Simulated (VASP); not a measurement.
```xyz
2
Lattice="0.0000 3.2029 3.2029 3.2029 0.0000 3.2029 3.2029 3.2029 0.0000" Properties=species:S:1:pos:R:3 pbc="T T T"
Cd     6.4057     6.4057     6.4057
Te     1.6014     1.6014     1.6014
```

Calculation: LDA (Ceperley-Alder, Perdew-Zunger), VASP's LDA PAW potentials (set 64) (plane waves; VASP). Run with 480 eV cut-off, 8×8×8 Γ-centred mesh, Gaussian smearing of 0.050 eV, potentials Cd Te.

Stress in GPa, positive for a compressed cell; the cube axes lie along x, y and z, and the ions stay on their sites.

| strain | σxx | σyy | σzz |
|---|---|---|---|
| none | 0.31 | 0.31 | 0.31 |
| εzz = +0.5 % | 0.11 | 0.11 | 0.01 |
| εzz = -0.5 % | 0.52 | 0.52 | 0.61 |
| εzz = +1.0 % | -0.09 | -0.09 | -0.28 |
| εzz = -1.0 % | 0.74 | 0.74 | 0.92 |
| εzz = +1.5 % | -0.28 | -0.28 | -0.57 |
| εzz = -1.5 % | 0.97 | 0.97 | 1.22 |
| εzz = +2.0 % | -0.47 | -0.47 | -0.86 |
| εzz = -2.0 % | 1.20 | 1.20 | 1.54 |

### Question
Fit C11 and C12 to these rows, and predict the stress for εzz = -3.0 %.

### Answer
Least squares on Δσ_i = −C11 ε_i − C12 (ε_j + ε_k) over all components shown gives C11 = 60 GPa and C12 = 42 GPa, and so σxx, σyy, σzz = 1.56, 1.56, 2.11 GPa. The run gave 1.70, 1.70, 2.17 GPa; the difference holds the non-linear terms and numerical noise.

Left out are shears, moved atoms, failed runs and, from the fit, strains over 2.5 %.

The compound is CdTe in the zinc blende structure.
